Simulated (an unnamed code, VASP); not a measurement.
# In2O: VASP beside the unnamed code

One calculation is typed for both programs; each brings its own data sets. How far apart do they land? The cell is generated by rule, not measured, and may not be a known phase. The cell is taken from a series of runs on this material, whose earlier steps may have relaxed, scaled, displaced or heated it; both programs get it as it stands.

Method: plane waves, with VASP 6.6.1 beside it; PBEsol, in the unnamed code.

The structure was built from a prototype and need not be the compound's stable phase.

## 1. Set-up

It takes space group Cmce (No. 64, orthorhombic). The conventional cell has a = 7.105 Å, b = 7.105 Å, c = 10.048 Å, α = 90.00°, β = 90.00°, γ = 90.00°. Nearest to O lie 4 In at 2.14 to 2.21 Å. Nearest to In lie 2 O at 2.18 Å. Nearest to In lie 2 O at 2.21 Å. Nearest to In lie 2 O at 2.14 Å. Farther neighbours and most contacts between anions are not listed.

## 2. The unnamed code: single point, PBEsol, pair 1

The unnamed code runs on its default PAW (the set named soft_2) files.

With cell and atoms fixed, the geometry can't cause a difference; cores, projectors, grids and the points listed under the comparison can.

input.yaml

```yaml
crystal:
  lattice:
    - [5.0239327562, 0.0, 0.0]
    - [0.0, 5.0239327562, 0.0]
    - [0.0, 0.0, 10.0478655124]
  atoms:
    - { symbol: O, position: [-0.0056299064, 0.0056299064, 0.0] }
    - { symbol: O, position: [0.0056299064, -0.0056299064, 0.5] }
    - { symbol: O, position: [0.4943700936, 0.5056299064, 0.25] }
    - { symbol: O, position: [0.5056299064, 0.4943700936, 0.75] }
    - { symbol: In, position: [0.2504185326, 0.2495814674, 0.125] }
    - { symbol: In, position: [0.2495814674, 0.2504185326, 0.625] }
    - { symbol: In, position: [0.7504185326, 0.7495814674, 0.125] }
    - { symbol: In, position: [0.7495814674, 0.7504185326, 0.625] }
    - { symbol: In, position: [0.75, 0.25, 0.375] }
    - { symbol: In, position: [0.75, 0.25, 0.875] }
    - { symbol: In, position: [0.25, 0.75, 0.375] }
    - { symbol: In, position: [0.25, 0.75, 0.875] }
kpoints:
  mp_grid: { grid: [8, 8, 4] }
hamiltonian:
  xc: pbesol
scf:
  occupations: { method: methfessel_paxton, width: 0.2 }
output:
  forces: true
  stress: true
  eigenvalues: true
```

The run is started by

```console
$ dft run input.yaml --threads 8 --pin off --max-ram 14336MiB --backend cpu --events-out ev --progress --plain --runs-dir out
```

Numbers of over 12 decimals in the logs are rounded to 6 here.

What it wrote:

```text
Engine: dft, x86_64-unknown-linux-gnu
Pseudopotentials: kind: paw
Pseudopotential: O, paw, valence charge 6, recommended cutoff 420 eV (normal), O.paw
Pseudopotential: In, paw, valence charge 13, recommended cutoff 420 eV (normal), In.paw
Functional definition: PBEsol
  exchange = pbesol_x
  correlation = pbesol_c
Crystal: 12 atoms, lattice volume = 253.607 Å³
Basis set: ecut = 420 eV, 5013 PW (Γ), exchange–correlation on 72×72×144 points (8 copies of the dense FFT grid, shifted against one another)
Bands: 77, of which v1, the nominal top of the filled ones, is band 64 counted from 1 (63 counted from 0)
Symmetry: 8 space group operations
Space group: Cmce (ITA 64), of the structure as read, at distance tolerance 6.3e-5 Å
k-points: 63 of 256
Non-local potential: O, projectors of the file, l = 0: 2, l = 1: 2, l = 2: 1
Non-local potential: In, projectors of the file, l = 0: 2, l = 1: 2, l = 2: 2, l = 3: 2
PAW form: soft (Blöchl's): semilocal exchange-correlation on the pseudo side does not see the compensation charge
PAW frozen core: O, regenerated for the run's functional, and the local potential with it (the file was generated under x = pbe(κ = 0.804, μ = 0.219515), c = pbe(β = 0.066725))
PAW frozen core: In, regenerated for the run's functional, and the local potential with it (the file was generated under x = pbe(κ = 0.804, μ = 0.219515), c = pbe(β = 0.066725))
PAW one-centre angular grid: O, 110 points (default); XC on 64 Gauss nodes
PAW one-centre angular grid: In, 590 points (default); XC on 64 Gauss nodes
Initial density: superposition of atomic densities (neutral atoms: chi_scale 0, normalization atom), corrected by the library's trained network
Initial wavefunctions: pseudopotential atomic-orbital guess
Functional: x = pbesol(κ = 0.804, μ = 0.123457), c = pbesol(β = 0.046)
SCF iter   1: F=—  HF=-46440.223645 eV  |F-HF|=—  |Δ(HF+E_count)|=         —  Δρ=1.06e-2  dr2=2.16e-1  ethr=1.77e-3  ⟨swp⟩=7.1  Hψ=17970  notcnv=0
preconditioner: auto → Kerker (q_TF=auto, 2.434 Å⁻¹)  [metal: Δε(μ)=0.024 eV  Ē_g=14.071 eV  σ=0.200 eV  W_gap=0.10  n_scr=54 (ndim 8)  ℏωp=26.4 eV  f_vac=0.000  D(μ)=5.18/eV (n_scr^D=38)]
SCF iter   2: F=—  HF=-46440.177490 eV  |F-HF|=—  |Δ(HF+E_count)|=   4.62e-2  S|Δr|=    0.00e0  Δρ=4.44e-3  dr2=4.06e-2  ethr=1.68e-4  ⟨swp⟩=2.1  Hψ=9624  notcnv=0
SCF iter   3: F=—  HF=-46440.171045 eV  |F-HF|=—  |Δ(HF+E_count)|=   6.44e-3  S|Δr|=    0.00e0  Δρ=1.17e-3  dr2=3.25e-3  ethr=3.17e-5  ⟨swp⟩=3.0  Hψ=8899  notcnv=0
SCF iter   4: F=—  HF=-46440.170845 eV  |F-HF|=—  |Δ(HF+E_count)|=   2.00e-4  S|Δr|=    0.00e0  Δρ=1.79e-4  dr2=9.00e-5  ethr=2.54e-6  ⟨swp⟩=1.3  Hψ=5881  notcnv=0
SCF iter   5: F=—  HF=-46440.170921 eV  |F-HF|=—  |Δ(HF+E_count)|=   7.62e-5  S|Δr|=    0.00e0  Δρ=3.89e-5  dr2=3.20e-6  ethr=7.03e-8  ⟨swp⟩=2.7  Hψ=8705  notcnv=0
SCF iter   6: F=—  HF=-46440.170922 eV  |F-HF|=—  |Δ(HF+E_count)|=   5.84e-7  S|Δr|=    0.00e0  Δρ=1.01e-5  dr2=3.47e-7  ethr=2.50e-9  ⟨swp⟩=2.0  Hψ=8023  notcnv=0
SCF iter   7: F=-46440.170922 eV  HF=-46440.170922 eV  |F-HF|=8.69e-9  |Δ(HF+E_count)|=   7.49e-8  S|Δr|=    0.00e0  Δρ=3.13e-6  dr2=3.13e-8  ethr=7.81e-11  ⟨swp⟩=10.2  Hψ=19551  notcnv=0
SCF 1 converged in 7 iterations: F = -46440.170922 eV  dr2 = 3.13e-8
  greatest PAW one-centre occupation: 0.987 electrons in one spin orbital (limit 2), on the In atom at site 8 (counted from 0), in its partial waves of l = 2
SCF converged after 7 iterations
Stability not checked: this state was not tested for a lower state beside it, because cold or Methfessel-Paxton smearing, or corrected tetrahedra, fill the levels in a way that the test cannot read (fill_not_monotonic; see scf.lower_state_search)
Free energy (F): -46440.170922 eV
Harris-Foulkes:  -46440.170922 eV  (|F-HF|=8.69e-9)
Internal energy: -46440.185478 eV  (E = F + TS)
E sigma→0 (E₀):  -46440.174561 eV
Entropy (-TS):   0.014556 eV (1.213 meV/atom)
Fermi energy:    8.850155 eV
--- Per-component energies (eV) ---
  E_band       = -327.347499
  E_kinetic    = 2636.996812
  E_local      = -10820.044153  (includes V_loc(G=0)·N_el)
  E_nonlocal   = 3149.028882
  E_hartree    = 4219.977159
  E_xc         = -1990.614678
  E_vxc        = -1161.899894  (∫ρ·V_xc dr)
  E_paw        = -33286.445357  (= ΣΔE_a)
  E_vpaw       = -2571.409549  (= ΣTr[D̂ρ^β])
  E_aug_tail   = 0.009668  (compensation charges beyond the density's cutoff)
  E_ewald      = -10351.122183
  E_core_change = 2.028372  (= ΣΔE_core)
  E_smearing   = 0.014556  (= −TS)
  E_closure    = 0.000000  (closes the sum)
  Σ components = -46440.170922   (vs F -46440.170922, Δ=0.00e0)
--- Forces (eV/Å), atoms counted from 1 ---
  atom   1  O     -0.06841472     0.06841472    -0.00118485
  atom   2  O      0.06841472    -0.06841472    -0.00118485
  atom   3  O     -0.06841472     0.06841472     0.00118485
  atom   4  O      0.06841472    -0.06841472     0.00118485
  atom   5  In     0.03827468    -0.03827468     0.00000000
  atom   6  In    -0.03827468     0.03827468     0.00000000
  atom   7  In     0.03827468    -0.03827468     0.00000000
  atom   8  In    -0.03827468     0.03827468    -0.00000000
  atom   9  In     0.00000000     0.00000000     0.00000000
  atom  10  In     0.00000000     0.00000000    -0.00000000
  atom  11  In     0.00000000     0.00000000     0.00000000
  atom  12  In     0.00000000     0.00000000     0.00000000
  max |Σ_I F_I| component: 1.39e-17 eV/Å
--- Stress (GPa, compression-positive) ---
        0.038739      -0.000209       0.000000
       -0.000209       0.038739       0.000000
        0.000000       0.000000       0.038854
  P = ⅓ Tr σ = 0.0388 GPa (0.388 kbar)
--- Band table (eV; the first three rows and the last of 63) ---
  k-point 0: bands = [... 60 lower, 7.0415, 8.7988, 8.8010, 9.6122, 9.6441, 10.2006, 10.2011, 10.2352, ... 9 higher]
  k-point 1: bands = [... 60 lower, 7.2713, 8.0503, 9.6739, 9.7160, 9.7183, 10.0479, 10.1123, 10.1140, ... 9 higher]
  k-point 2: bands = [... 60 lower, 7.5319, 7.5319, 9.8454, 9.8454, 9.9062, 9.9062, 9.9967, 9.9967, ... 9 higher]
  k-point 62: bands = [... 60 lower, 8.3900, 8.3900, 8.3928, 8.3928, 8.8196, 8.8196, 8.8293, 8.8293, ... 9 higher]
```

It took 5.6 s on 8 threads of Intel Xeon Platinum 8488C (Sapphire Rapids), shared host; peak memory 1.7 GiB.

The run ends at a pressure of 0.04 GPa, with forces up to 0.097 eV/Å.

## 3. VASP: single point, PBEsol, pair 1

The same cell, functional, mesh and smearing now go to VASP, with its own data sets.

Lines of VASP's logs that name or quote its potential files are left out.

INCAR

```
SYSTEM = In2O
PREC = Accurate
ENCUT = 600
EDIFF = 1E-06
NELM = 120
ISMEAR = 1
SIGMA = 0.2
LREAL = .FALSE.
ALGO = Normal
GGA = PS
NBANDS = 79
LORBIT = 11
LWAVE = .FALSE.
LCHARG = .FALSE.
ISIF = 2
LASPH = .TRUE.
GGA_COMPAT = .FALSE.
KPAR = 2
```

POSCAR

```
In2O
1.0
    5.0239327562      0.0000000000      0.0000000000
    0.0000000000      5.0239327562      0.0000000000
    0.0000000000      0.0000000000     10.0478655124
O In
4 8
Direct
    0.9943700936      0.0056299064      0.0000000000
    0.0056299064      0.9943700936      0.5000000000
    0.4943700936      0.5056299064      0.2500000000
    0.5056299064      0.4943700936      0.7500000000
    0.2504185326      0.2495814674      0.1250000000
    0.2495814674      0.2504185326      0.6250000000
    0.7504185326      0.7495814674      0.1250000000
    0.7495814674      0.7504185326      0.6250000000
    0.7500000000      0.2500000000      0.3750000000
    0.7500000000      0.2500000000      0.8750000000
    0.2500000000      0.7500000000      0.3750000000
    0.2500000000      0.7500000000      0.8750000000
```

KPOINTS

```
Automatic mesh
0
Gamma
8 8 4
0 0 0
```

PAW data sets: O and In_d (PBE family, release 64).

The run is started by

```console
$ mpirun -np 2 vasp_std
```

What it wrote:

```text
[banner, memory and clock lines left out]
running    2 mpi-ranks, on    1 nodes
 distrk:  each k-point on    1 cores,    2 groups
 distr:  one band on    1 cores,    1 groups

 POSCAR found type information on POSCAR O In
 POSCAR found :  2 types and      12 ions
|                                                                             |
|               ----> ADVICE to this user running VASP <----                  |
|                                                                             |
|     You enforced a specific xc type in the INCAR file but a different       |
|     [... a line on the potential file left out ...]
|     I HOPE YOU KNOW WHAT YOU ARE DOING!                                     |
|                                                                             |

 LDA part: xc-table for (Slater+PW92), standard interpolation
 POSCAR, INCAR and KPOINTS ok, starting setup
 FFT: planning ... GRIDC
 FFT: planning ... GRID_SOFT
 FFT: planning ... GRID
 WAVECAR not read
 entering main loop
       N       E                     dE             d eps       ncg     rms          rms(c)
DAV:   1     0.174621285222E+04    0.17462E+04   -0.62455E+04 10064   0.242E+03
DAV:   2     0.323483157394E+03   -0.14227E+04   -0.13737E+04  9954   0.660E+02
DAV:   3    -0.895784104241E+01   -0.33244E+03   -0.31314E+03 10591   0.275E+02
DAV:   4    -0.565633829272E+02   -0.47606E+02   -0.45928E+02 12740   0.946E+01
DAV:   5    -0.580346285586E+02   -0.14712E+01   -0.14609E+01 11956   0.185E+01    0.203E+01
DAV:   6    -0.488854158742E+02    0.91492E+01   -0.44552E+01 14062   0.410E+01    0.255E+01
DAV:   7    -0.486734129011E+02    0.21200E+00   -0.84013E+00 11259   0.116E+01    0.625E+00
DAV:   8    -0.485236895832E+02    0.14972E+00   -0.19701E+00 14341   0.473E+00    0.286E+00
DAV:   9    -0.484845190509E+02    0.39171E-01   -0.23880E-01 13001   0.386E+00    0.152E+00
DAV:  10    -0.484566596079E+02    0.27859E-01   -0.86451E-02 12974   0.195E+00    0.355E-01
DAV:  11    -0.484590049320E+02   -0.23453E-02   -0.27506E-02 13047   0.635E-01    0.231E-01
DAV:  12    -0.484587035323E+02    0.30140E-03   -0.12144E-03 14622   0.181E-01    0.149E-01
DAV:  13    -0.484586090936E+02    0.94439E-04   -0.59542E-04 14694   0.124E-01    0.447E-02
DAV:  14    -0.484585966520E+02    0.12442E-04   -0.38523E-05 15109   0.578E-02    0.494E-02
DAV:  15    -0.484585960580E+02    0.59394E-06   -0.49545E-06  9853   0.185E-02
   1 F= -.48458596E+02 E0= -.48463527E+02  d E =0.147943E-01
```

Parts of OUTCAR (step 3):

```text
ion  position               nearest neighbor table
   1  0.994  0.006  0.000-  10 2.14   7 2.18   5 2.18  12 2.21
   2  0.006  0.994  0.500-  11 2.14   8 2.18   6 2.18   9 2.21
   3  0.494  0.506  0.250-  11 2.14   7 2.18   5 2.18   9 2.21
   4  0.506  0.494  0.750-  10 2.14   8 2.18   6 2.18  12 2.21
   5  0.250  0.250  0.125-   1 2.18   3 2.18   9 3.55  10 3.55  11 3.55  12 3.55   7 3.55   7 3.55
                             7 3.55   7 3.55  11 3.55   9 3.55  10 3.55  12 3.55
   6  0.250  0.250  0.625-   2 2.18   4 2.18   9 3.55  10 3.55  11 3.55  12 3.55   8 3.55   8 3.55
                             8 3.55   8 3.55  11 3.55  12 3.55   9 3.55  10 3.55
   7  0.750  0.750  0.125-   1 2.18   3 2.18   9 3.55  10 3.55  11 3.55  12 3.55   5 3.55   5 3.55
                             5 3.55   5 3.55   9 3.55  11 3.55  12 3.55  10 3.55
   8  0.750  0.750  0.625-   2 2.18   4 2.18   9 3.55  10 3.55  11 3.55  12 3.55   6 3.55   6 3.55
                             6 3.55   6 3.55   9 3.55  10 3.55  11 3.55  12 3.55
   9  0.750  0.250  0.375-   2 2.21   3 2.21   5 3.55   6 3.55   7 3.55   8 3.55  11 3.55  11 3.55
                            11 3.55  11 3.55   8 3.55   6 3.55   5 3.55   7 3.55
  10  0.750  0.250  0.875-   1 2.14   4 2.14   5 3.55   6 3.55   7 3.55   8 3.55  12 3.55  12 3.55
                            12 3.55  12 3.55   8 3.55   6 3.55   5 3.55   7 3.55
  11  0.250  0.750  0.375-   2 2.14   3 2.14   5 3.55   6 3.55   7 3.55   8 3.55   9 3.55   9 3.55
                             9 3.55   9 3.55   6 3.55   8 3.55   7 3.55   5 3.55
  12  0.250  0.750  0.875-   1 2.21   4 2.21   5 3.55   6 3.55   7 3.55   8 3.55  10 3.55  10 3.55
                            10 3.55  10 3.55   6 3.55   8 3.55   7 3.55   5 3.55

  LATTYP: Found a simple tetragonal cell.
 ALAT       =     5.0239327562
 C/A-ratio  =     2.0000000000

 Subroutine GETGRP returns: Found  8 space group operations
 (whereof  2 operations were pure point group operations)

The static configuration has the point symmetry C_1h.
 The point group associated with its full space group is D_2h.

 Found     63 irreducible k-points:

   k-points           NKPTS =     63   k-points in BZ     NKDIM =     63   number of bands    NBANDS=     79

   dimension x,y,z NGX =    40 NGY =   40 NGZ =   80
   dimension x,y,z NGXF=    80 NGYF=   80 NGZF=  160

   ENCUT  =  600.0 eV  44.10 Ry    6.64 a.u.  10.03 10.03 20.07*2*pi/ulx,y,z

   NELECT =     128.0000    total number of electrons

 k-points in reciprocal lattice and weights: Automatic mesh
   0.00000000  0.00000000  0.00000000       0.004
   0.12500000  0.00000000  0.00000000       0.016
   0.25000000  0.00000000  0.00000000       0.016
   0.37500000  0.00000000  0.00000000       0.016
   0.50000000  0.00000000  0.00000000       0.008
   0.12500000  0.12500000  0.00000000       0.008
  -0.12500000  0.12500000  0.00000000       0.008
   0.25000000  0.12500000  0.00000000       0.016
  -0.12500000  0.25000000  0.00000000       0.016
[...]
0.50000000  0.37500000  0.50000000       0.016
   0.50000000  0.50000000  0.50000000       0.004

 average (electrostatic) potential at core
       1 -69.4695       2 -69.4695       3 -69.4695       4 -69.4695       5 -94.7231
       6 -94.7231       7 -94.7231       8 -94.7231       9 -94.6726      10 -94.7847
      11 -94.7847      12 -94.6726

 E-fermi :   6.2237

 k-point     1 :       0.0000    0.0000    0.0000
  band No.  band energies     occupation
    ...
     59       3.8756      2.00000
     60       4.4102      2.00000
     61       4.4121      2.00000
     62       6.1700      1.43692
     63       6.1720      1.42168
     64       6.9866     -0.00000
     65       7.0182     -0.00000
     66       7.5767     -0.00000
     67       7.5773     -0.00000
     68       7.6111     -0.00000
    ...

 k-point     2 :       0.1250    0.0000    0.0000
  band No.  band energies     occupation
    ...
     59       3.8575      2.00000
     60       4.5269      2.00000
     61       4.6428      2.00000
     62       6.0148      2.05834
     63       6.0155      2.05775
     64       7.1306     -0.00000
     65       7.1626     -0.00000
     66       7.3780     -0.00000
     67       7.4928     -0.00000
     68       7.5312     -0.00000
    ...

 k-point     3 :       0.2500    0.0000    0.0000
  band No.  band energies     occupation
    ...
     59       3.7211      2.00000
     60       4.8680      2.00000
     61       4.9098      2.00000
     62       5.8409      2.02090
     63       5.8429      2.02154
     64       7.2203     -0.00000
     65       7.2460     -0.00000
     66       7.3031     -0.00000
     67       7.3877     -0.00000
     68       7.4167     -0.00000
    ...

  Total        0.3255792      0.3255792      0.3285437     -0.0010795      0.0000000      0.0000000
  in kB        2.0568648      2.0568648      2.0755936     -0.0068201      0.0000000      0.0000000
  external PRESSURE =       2.0631078 kB  Pullay stress =       0.0000000 kB

  energy-cutoff  :      600.00
  volume of cell :      253.61
      direct lattice vectors                 reciprocal lattice vectors
     5.023932756  0.000000000  0.000000000     0.199047250  0.000000000  0.000000000
     0.000000000  5.023932756  0.000000000     0.000000000  0.199047250  0.000000000
     0.000000000  0.000000000 10.047865512     0.000000000  0.000000000  0.099523625

 POSITION                                       TOTAL-FORCE (eV/Angst)
 -----------------------------------------------------------------------------------
      4.99565      0.02828      0.00000        -0.064798      0.064798     -0.000869
      0.02828      4.99565      5.02393         0.064798     -0.064798     -0.000869
      2.48368      2.54025      2.51197        -0.064798      0.064798      0.000869
      2.54025      2.48368      7.53590         0.064798     -0.064798      0.000869
      1.25809      1.25388      1.25598         0.038830     -0.038830      0.000000
      1.25388      1.25809      6.27992        -0.038830      0.038830      0.000000
      3.77005      3.76585      1.25598         0.038830     -0.038830      0.000000
      3.76585      3.77005      6.27992        -0.038830      0.038830      0.000000
      3.76795      1.25598      3.76795         0.000000      0.000000     -0.000000
      3.76795      1.25598      8.79188         0.000000      0.000000     -0.000000
      1.25598      3.76795      3.76795         0.000000      0.000000     -0.000000
      1.25598      3.76795      8.79188         0.000000      0.000000     -0.000000
 -----------------------------------------------------------------------------------
    total drift:                               -0.000000     -0.000000     -0.000000

  FREE ENERGIE OF THE ION-ELECTRON SYSTEM (eV)
  ---------------------------------------------------
  free  energy   TOTEN  =       -48.4585960580 eV

  energy  without entropy=      -48.4733903713  energy(sigma->0) =      -48.46352750

 total charge
# of ion       s       p       d       tot
------------------------------------------
    1        1.593   3.382   0.000   4.975
    2        1.593   3.382   0.000   4.975
    3        1.593   3.382   0.000   4.975
    4        1.593   3.382   0.000   4.975
    5        0.849   0.503   9.923  11.276
    6        0.849   0.503   9.923  11.276
    7        0.849   0.503   9.923  11.276
    8        0.849   0.503   9.923  11.276
    9        0.865   0.487   9.916  11.269
   10        0.833   0.522   9.931  11.286
   11        0.833   0.522   9.931  11.286
   12        0.865   0.487   9.916  11.269
--------------------------------------------------
tot         13.167  17.560  79.388 110.114

[... 3 further parts left out ...]
```

The run ends at a pressure of 0.21 GPa, with forces up to 0.092 eV/Å.

## 4. Comparison

Known differences besides the potentials themselves: the cutoff is 420 eV in the unnamed code and 600 eV in VASP; the unnamed code makes its cores anew for this functional, VASP keeps those of its PBE data sets. Total energies have different zeros and are not compared.

The two programs side by side:

```
      quantity  unnamed  VASP  difference
pressure (GPa)    0.04  0.21       -0.17
```

Forces on 7 of the 12 atoms, those with the largest forces and the largest differences (eV/Å; atoms numbered as in POSCAR):

```csv
atom,"unnamed code x, y, z","VASP x, y, z"
O1,"-0.068, 0.068, -0.001","-0.065, 0.065, -0.001"
O2,"0.068, -0.068, -0.001","0.065, -0.065, -0.001"
O3,"-0.068, 0.068, 0.001","-0.065, 0.065, 0.001"
O4,"0.068, -0.068, 0.001","0.065, -0.065, 0.001"
In5,"0.038, -0.038, 0.000","0.039, -0.039, 0.000"
In6,"-0.038, 0.038, 0.000","-0.039, 0.039, 0.000"
In7,"0.038, -0.038, 0.000","0.039, -0.039, 0.000"
```

The forces differ by 1.7 meV/Å r.m.s., which is 4.9 % of the r.m.s. force of 0.036 eV/Å (both taken over all components).

[end of part 1 of 2]

[Lines on the potential files, build, host, timing and source positions are cut from VASP's logs without a mark.]

[Logs are printed without paths, hosts, clocks, repeated set-up lines and the standing remarks that a program may print on its own settings, such as how far it seeks lower states.]

[Hosts, paths, dates, database ids (printed as entryN), source tags and the programs' standing remarks are cut or masked in the printed files.]

[VASP runs that did not converge can be left out without a line of their own.]
